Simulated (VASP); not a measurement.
# Tb3YPb (R3m) in VASP: further runs

The runs below take Tb3YPb through single point, relaxation of cell and atoms, with PBE.

Everything below comes from runs of VASP 6.6.1. Logs are shortened: lines on timing, memory, paths and dates and some standing lists are left out, and cuts for length are marked.

## 1. The cell of the first run

Symmetry: R3m, No. 160, trigonal system. Conventional cell: a = 8.632 Å, b = 8.632 Å, c = 8.252 Å, α = 90.00°, β = 90.00°, γ = 120.00°. Tb (site symmetry m) has 2 Y at 3.05 to 3.20 Å and 4 Pb at 3.34 to 4.35 Å and 6 Tb at 3.36 to 3.83 Å within 4.4 Å. Within 3.9 Å of Y (site symmetry 3m) lie 1 Pb at 2.99 Å and 6 Tb at 3.05 to 3.20 Å. Within 3.9 Å of Pb (site symmetry 3m) lie 1 Y at 2.99 Å and 3 Tb at 3.34 Å.

The cell was generated, and may not be a known phase.

## 2. Single point, PBE

File INCAR:

```
PREC = Accurate
ENCUT = 500
EDIFF = 1E-6
ISMEAR = 0
SIGMA = 0.2
LREAL = False
LASPH = True
NELM = 200
ALGO = Normal
ISIF = 2
LWAVE = False
LCHARG = False
GGA = PE
NBANDS = 34
GGA_COMPAT = False
LMAXMIX = 6
```

File KPOINTS:

```
Automatic mesh
0
Gamma
  3 3 3
```

File POSCAR:

```
Tb3YPb
1.0
    4.3161475676      2.4919289586      2.7506654729
   -4.3161475676      2.4919289586      2.7506654729
    0.0000000000     -4.9838579215      2.7506654691
Tb Y Pb
3 1 1
Direct
    0.3374664067      0.9481487420      0.3374664067
    0.3374664067      0.3374664067      0.9481487420
    0.9481487420      0.3374664067      0.3374664067
    0.5159215171      0.5159215171      0.5159215171
    0.8781865075      0.8781865075      0.8781865075
```

Potentials or basis: VASP PAW PBE potentials, release 64 (Tb_3, Y_sv, Pb_d), 4f in core.

Started as:

```bash
$ cat potpaw_PBE.64/Tb_3/POTCAR potpaw_PBE.64/Y_sv/POTCAR potpaw_PBE.64/Pb_d/POTCAR > POTCAR
$ mpirun -np 1 vasp_std > vasp.out
```

OUTCAR:

```text
PREC = Accurate
   ENCUT = 500
   EDIFF = 1E-6
   ISMEAR = 0
   LREAL = False
   LASPH = True
   NELM = 200
   ISIF = 2
   GGA = PE

 ion  position               nearest neighbor table
   1  0.337  0.948  0.337-   4 3.05   4 3.20   5 3.34   3 3.36   2 3.36
   2  0.337  0.337  0.948-   4 3.05   4 3.20   5 3.34   1 3.36   3 3.36
   3  0.948  0.337  0.337-   4 3.05   4 3.20   5 3.34   1 3.36   2 3.36
   4  0.516  0.516  0.516-   5 2.99   3 3.05   1 3.05   2 3.05   1 3.20   3 3.20   2 3.20
   5  0.878  0.878  0.878-   4 2.99   2 3.34   3 3.34   1 3.34

  LATTYP: Found a trigonal (rhomboedric) cell.
 ALAT       =     5.6925390033
 COS(alpha) =    -0.1497688413

  Lattice vectors:

 A1 = (   4.3161475676,   2.4919289586,   2.7506654729)
 A2 = (  -4.3161475676,   2.4919289586,   2.7506654729)
 A3 = (   0.0000000000,  -4.9838579215,   2.7506654691)

Analysis of symmetry for initial positions (statically):
=====================================================================
 Subroutine PRICEL returns:
 Original cell was already a primitive cell.

 Routine SETGRP: Setting up the symmetry group for a
 trigonal (rhombohedral) supercell.

 Subroutine GETGRP returns: Found  6 space group operations
 (whereof  6 operations were pure point group operations)
 out of a pool of 12 trial point group operations.

The static configuration has the point symmetry C_3v.

Analysis of symmetry for dynamics (positions and initial velocities):
=====================================================================
 Subroutine PRICEL returns:
 Original cell was already a primitive cell.

 Routine SETGRP: Setting up the symmetry group for a
 trigonal (rhombohedral) supercell.

 Subroutine GETGRP returns: Found  6 space group operations
 (whereof  6 operations were pure point group operations)
 out of a pool of 12 trial point group operations.

The dynamic configuration has the point symmetry C_3v.

 Subroutine INISYM returns: Found  6 space group operations
 (whereof  6 operations are pure point group operations),
 and found     1 'primitive' translations

----------------------------------------------------------------------------------------

                                     Primitive cell

  volume of cell :     177.5092

  direct lattice vectors                    reciprocal lattice vectors
     4.316147568  2.491928959  2.750665473     0.115844047  0.066882591  0.121182796
    -4.316147568  2.491928959  2.750665473    -0.115844047  0.066882591  0.121182796
     0.000000000 -4.983857922  2.750665469     0.000000000 -0.133765183  0.121182796

  length of vectors
     5.692539003  5.692539003  5.692539003     0.180494859  0.180494859  0.180494859

  position of ions in fractional coordinates (direct lattice)
     0.337466407  0.948148742  0.337466407
     0.337466407  0.337466407  0.948148742
     0.948148742  0.337466407  0.337466407
     0.515921517  0.515921517  0.515921517
     0.878186507  0.878186507  0.878186507

  ion indices of the primitive-cell ions
   primitive index   ion index
                 1           1
                 2           2
                 3           3
                 4           4
                 5           5

----------------------------------------------------------------------------------------

 KPOINTS: Automatic mesh

Automatic generation of k-mesh.
 Grid dimensions read from file:
 generate k-points for:    3    3    3

 Generating k-lattice:

  Cartesian coordinates                     Fractional coordinates (reciprocal lattice)
     0.038614682  0.022294197  0.040394265     0.333333333  0.000000000  0.000000000
    -0.038614682  0.022294197  0.040394265     0.000000000  0.333333333  0.000000000
     0.000000000 -0.044588394  0.040394265     0.000000000  0.000000000  0.333333333

  Length of vectors
     0.060164953  0.060164953  0.060164953

  Shift w.r.t. Gamma in fractional coordinates (k-lattice)
     0.000000000  0.000000000  0.000000000

 Subroutine IBZKPT returns following result:
 ===========================================

 Found      6 irreducible k-points:

 Following reciprocal coordinates:
            Coordinates               Weight
  0.000000  0.000000  0.000000      1.000000
  0.333333  0.000000 -0.000000      6.000000
  0.333333  0.333333 -0.000000      6.000000
 -0.333333  0.333333  0.000000      6.000000
  0.333333  0.333333  0.333333      2.000000
 -0.333333  0.333333  0.333333      6.000000
   k-points           NKPTS =      6   k-points in BZ     NKDIM =      6   number of bands    NBANDS=     34
   number of dos      NEDOS =    301   number of ions     NIONS =      5
   total plane-waves  NPLWV =  74088
   dimension x,y,z NGX =    42 NGY =   42 NGZ =   42
   dimension x,y,z NGXF=    84 NGYF=   84 NGZF=   84
   ions per type =               3   1   1
   NGX,Y,Z   is equivalent  to a cutoff of  12.27, 12.27, 12.27 a.u.
   NGXF,Y,Z  is equivalent  to a cutoff of  24.53, 24.53, 24.53 a.u.
 SYSTEM =  unknown system
   PREC   = accura    normal or accurate (medium, high low for compatibility)
   ISTART =      0    job   : 0-new  1-cont  2-samecut
   ICHARG =      2    charge: 1-file 2-atom 10-const
   ISPIN  =      1    spin polarized calculation?
   LNONCOLLINEAR =      F non collinear calculations
   LSORBIT =      F    spin-orbit coupling
   LASPH  =      T    aspherical Exc in radial PAW
   ENCUT  =  500.0 eV  36.75 Ry    6.06 a.u.  10.38 10.38 10.38*2*pi/ulx,y,z
   NELM   =    200;   NELMIN=  2; NELMDL= -5     # of ELM steps
   EDIFF  = 0.1E-05   stopping-criterion for ELM
   LREAL  =      F    real-space projection
   EDIFFG = 0.1E-04   stopping-criterion for IOM
   NSW    =      0    number of steps for IOM
   IBRION =     -1    ionic relax: 0-MD 1-quasi-New 2-CG
   NFREE  =      0    steps in history (QN), initial steepest desc. (CG)
   ISIF   =      2    stress and relaxation
   ISYM   =      2    0-nonsym 1-usesym 2-fastsym
   POTIM  = 0.5000    time-step for ionic-motion
   TEBEG  =    0.0;   TEEND  =   0.0 temperature during run
   PSTRESS=    0.0 pullay stress
   NELECT =      52.0000    total number of electrons
   NUPDOWN=      -1.0000    fix difference up-down
   EMIN   =  10.00;   EMAX   =-10.00  energy-range for DOS
   EFERMI =   0.00;   METHOD = LEGACY
   ISMEAR =     0;   SIGMA  =   0.20  broadening in eV -4-tet -1-fermi 0-gaus
   EFERMI_NEDOS =   21; number of points for ismear=-14 and -15
   IALGO  =     38    algorithm
   IMIX   =      4    mixing-type and parameters
     AMIX     =   0.40;   BMIX     =  1.00
     AMIX_MAG =   1.60;   BMIX_MAG =  1.00
  volume/ion in A,a.u.               =      35.50       239.58
  Fermi-wavevector in a.u.,A,eV,Ry     =   1.087266  2.054634 16.084078  1.182146
  Thomas-Fermi vector in A             =   2.223421
   LORBIT       =      0    0 simple, 1 ext, 2 COOP (PROOUT), +10 PAW based schemes
   GGA     = PE    functional components
   LHFCALC =     F    Hartree Fock is set to
   AEXX    =    0.0000 exact exchange contribution
   IVDW    =     0    specifies the selected vdW correction
   LEPSILON=     F    determine dielectric tensor
   LRPA    =     F    only Hartree local field effects (RPA)
 non-spin polarized calculation
 Gauss-broadening in eV      SIGMA  =   0.20
  energy-cutoff  :      500.00
  volume of cell :      177.51
 maximum number of plane-waves:      4547
 NGX is ok and might be reduce to    42
   NGX = 21   NGY = 21   NGZ = 21

 number of electron      52.0000004 magnetization

 Free energy of the ion-electron system (eV)
  ---------------------------------------------------
  ext. energy  EPLUGINS =         0.00000000
  ---------------------------------------------------
  free energy    TOTEN  =       -21.71995797 eV

  energy without entropy =      -21.60245298  energy(sigma->0) =      -21.66120547

 E-fermi :   3.1422     XC(G=0):  -9.2212

 val. band max:        2.9924101295   @ k =  -0.3333   0.3333   0.0000
 cond. band min:       3.1749635542   @ k =   0.3333   0.3333  -0.0000
 fundamental gap:      0.1825534247
 Fermi energy:         3.1422014817

 k-point     1 :       0.0000    0.0000    0.0000
  band No.  band energies     occupation
      1     -39.1352      2.00000
      2     -20.0689      2.00000
      3     -20.0689      2.00000
      4     -20.0554      2.00000
      5     -19.7635      2.00000
      6     -19.7635      2.00000
[... 26 lines left out ...]
     33       5.0263      0.00000
     34       5.2629      0.00000

 k-point     2 :       0.3333    0.0000   -0.0000
  band No.  band energies     occupation
      1     -39.1355      2.00000
      2     -20.1791      2.00000
      3     -20.0508      2.00000
      4     -19.8796      2.00000
      5     -19.7997      2.00000
      6     -19.7712      2.00000
[... 26 lines left out ...]
     33       5.1892      0.00000
     34       5.4049      0.00000

 k-point     3 :       0.3333    0.3333   -0.0000
  band No.  band energies     occupation
      1     -39.1359      2.00000
      2     -20.1849      2.00000
      3     -19.9458      2.00000
      4     -19.9170      2.00000
      5     -19.8364      2.00000
      6     -19.8204      2.00000
[... 26 lines left out ...]
     33       5.0567      0.00000
     34       5.3646      0.00000

 k-point     4 :      -0.3333    0.3333    0.0000
  band No.  band energies     occupation
      1     -39.1359      2.00000
      2     -20.2090      2.00000
      3     -19.9647      2.00000
      4     -19.8975      2.00000
      5     -19.8709      2.00000
      6     -19.7865      2.00000
[... 26 lines left out ...]
     33       5.0881      0.00000
     34       5.3212      0.00000

 k-point     5 :       0.3333    0.3333    0.3333
  band No.  band energies     occupation
      1     -39.1363      2.00000
      2     -20.0400      2.00000
      3     -19.9776      2.00000
      4     -19.9776      2.00000
      5     -19.8863      2.00000
      6     -19.7900      2.00000
[... 26 lines left out ...]
     33       5.2455      0.00000
     34       5.2560      0.00000

 k-point     6 :      -0.3333    0.3333    0.3333
  band No.  band energies     occupation
      1     -39.1363      2.00000
      2     -20.1687      2.00000
      3     -19.9526      2.00000
      4     -19.9183      2.00000
      5     -19.8872      2.00000
      6     -19.8352      2.00000
[... 26 lines left out ...]
     33       4.9763      0.00000
     34       5.0648      0.00000

------------------------ aborting loop because EDIFF is reached ----------------------------------------

  FORCE on cell =-STRESS in cart. coord.  units (eV):
  Direction    XX          YY          ZZ          XY          YZ          ZX
  --------------------------------------------------------------------------------------
  -------------------------------------------------------------------------------------
  Total        0.6273440      0.6273440      0.0889072      0.0000000      0.0000000     -0.0000000
  in kB        5.6623326      5.6623326      0.8024661      0.0000000      0.0000000     -0.0000000
  external PRESSURE =       4.0423771 kB  Pullay stress =       0.0000000 kB

 VOLUME and BASIS-vectors are now :
 -----------------------------------------------------------------------------
  energy-cutoff  :      500.00
  volume of cell :      177.51
      direct lattice vectors                 reciprocal lattice vectors
     4.316147568  2.491928959  2.750665473     0.115844047  0.066882591  0.121182796
    -4.316147568  2.491928959  2.750665473    -0.115844047  0.066882591  0.121182796
     0.000000000 -4.983857922  2.750665469     0.000000000 -0.133765183  0.121182796

 POSITION                                       TOTAL-FORCE (eV/Angst)
 -----------------------------------------------------------------------------------
     -2.63580      1.52178      4.46455         0.008719     -0.005034     -0.014124
      0.00000     -3.04355      4.46455         0.000000      0.010067     -0.014124
      2.63580      1.52178      4.46455        -0.008719     -0.005034     -0.014124
      0.00000     -0.00000      4.25738         0.000000     -0.000000      0.023778
      0.00000     -0.00000      7.24679         0.000000     -0.000000      0.018594
 -----------------------------------------------------------------------------------
    total drift:                                0.000000     -0.000000      0.000219

  FREE ENERGIE OF THE ION-ELECTRON SYSTEM (eV)
  ---------------------------------------------------
  free  energy   TOTEN  =       -21.7199579701 eV

  energy  without entropy=      -21.6024529780  energy(sigma->0) =      -21.66120547
```

Run time: 69 s. Hardware: 1 thread of Intel Xeon Platinum 8488C (Sapphire Rapids), shared host; peak memory 0.28 GiB.

What came out:

- Free energy: -21.7200 eV
- Pressure: 0.4 GPa
- Largest force: 0.024 eV/Å
- Band gap on the k mesh: zero (bands 26 and 27 overlap by 0.44 eV)

Forces on the atoms (eV/Å):
```
Tb   0.009 -0.005 -0.014
Tb   0.000  0.010 -0.014
Tb  -0.009 -0.005 -0.014
Y    0.000  0.000  0.024
Pb   0.000  0.000  0.019
```

Caveat: the k points lie up to 0.38 Å⁻¹ apart; spin-orbit coupling is left out, which moves the levels of the heavy elements; the 4f electrons are frozen in the core, so they carry no moment and show no levels.

## 3. Relaxation of cell and atoms, PBE

This run uses another cell than the first one, of 31.77 Å³/atom.

File INCAR:

```
  PREC = Accurate
  ENCUT = 500
  EDIFF = 1E-7
  ISMEAR = 0
  SIGMA = 0.2
  LREAL = False
  LASPH = True
  NELM = 200
  ALGO = Normal
  ISIF = 3
  LWAVE = False
  LCHARG = False
  GGA = PE
  IBRION = 2
  NSW = 36
  EDIFFG = -0.08
  GGA_COMPAT = False
  NELMIN = 4
  LMAXMIX = 6
```

KPOINTS is that of step 2.

File POSCAR:

```
Tb3YPb
1.0
    3.7309233400      2.1540495900      3.2941640400
   -3.7309233400      2.1540495900      3.2941640400
    0.0000000000     -4.3080991900      3.2941640400
Tb Y Pb
3 1 1
Direct
    0.3417510000      0.9499882300      0.3417510000
    0.3417510000      0.3417510000      0.9499882300
    0.9499882300      0.3417510000      0.3417510000
    0.4875288900      0.4875288900      0.4875288900
    0.8961704600      0.8961704600      0.8961704600
```

Potentials or basis: VASP PAW PBE potentials, release 64 (Tb_3, Y_sv, Pb_d), 4f in core.

Started as:

```bash
$ cat potpaw_PBE.64/Tb_3/POTCAR potpaw_PBE.64/Y_sv/POTCAR potpaw_PBE.64/Pb_d/POTCAR > POTCAR
$ mpirun -np 1 vasp_std > vasp.out
```

Run time: 3.9 min. Hardware: 1 thread of Intel Xeon 6975P-C (Granite Rapids), shared host; peak memory 0.27 GiB.

It converged, with:

- Free energy: -21.7238 eV
- Relaxed volume: 36.25 Å³/atom
- Relaxed cell: a = 5.742 Å, b = 5.742 Å, c = 5.742 Å, α = 99.13°, β = 99.13°, γ = 99.13°
- Space group after relaxing (to 0.1 Å): R3m (No. 160)
- Energy gained by relaxing: 401.6 meV/atom
- Ionic steps: 15
- Pressure after relaxing: 0.0 GPa
- Largest force after relaxing: 0.040 eV/Å
- Band gap on the k mesh: zero (bands 26 and 27 overlap by 0.42 eV)

Forces in eV/Å, atoms in the order of the input:
```
Tb  -0.034  0.020 -0.005
Tb   0.000 -0.040 -0.005
Tb   0.034  0.020 -0.005
Y    0.000  0.000  0.005
Pb   0.000  0.000  0.010
```

Step by step:
```csv
step,energy change (eV),largest force (eV/Å),pressure (GPa),volume (Å³)
1,0.0000,0.8515,3.16,158.84
2,-1.0384,0.6646,0.03,172.92
3,-1.5078,0.8392,-1.92,188.23
4,-1.5226,0.8359,-2.08,190.04
5,-1.8324,0.9318,-0.01,178.32
6,-1.8406,0.9048,0.53,176.13
7,-1.9120,0.4099,0.40,177.96
8,-1.9221,0.3326,0.39,178.91
9,-1.9721,0.2507,-0.38,182.96
10,-1.9797,0.2191,-0.76,185.20
11,-2.0037,0.0833,-0.01,180.51
12,-2.0039,0.0932,-0.06,180.84
13,-2.0066,0.0893,0.09,180.26
14,-2.0068,0.0878,0.15,180.06
15,-2.0079,0.0400,-0.03,181.23
```

Final structure:
```yaml
crystal:
  lattice:
    - [4.37058, 2.52336, 2.73886]
    - [-4.37058, 2.52336, 2.73886]
    - [0.00000, -5.04671, 2.73886]
  atoms:
    - { symbol: Tb, position: [0.33686, 0.94748, 0.33686] }
    - { symbol: Tb, position: [0.33686, 0.33686, 0.94748] }
    - { symbol: Tb, position: [0.94748, 0.33686, 0.33686] }
    - { symbol: Y, position: [0.51641, 0.51641, 0.51641] }
    - { symbol: Pb, position: [0.87957, 0.87957, 0.87957] }
```

Levels at points of the mesh, in eV from the Fermi level:
```tsv
k point	band 23	band 24	band 25	band 26	band 27	band 28	band 29	band 30
(0.00, 0.00, 0.00)	-0.64	-0.56	-0.56	-0.39	-0.39	-0.39	0.85	1.15
```

Caveat: the k points lie up to 0.38 Å⁻¹ apart in the final cell; spin-orbit coupling is left out, which moves the levels of the heavy elements; the 4f electrons are frozen in the core, so they carry no moment and show no levels; the relaxation stopped at a loose force limit of 0.08 eV/Å, so its end isn't a converged minimum. Spin polarisation is off, so any magnetic state and its effect on volume and gap are missing.

The gap in the log of VASP goes by the Fermi energy; the results here count the filled bands.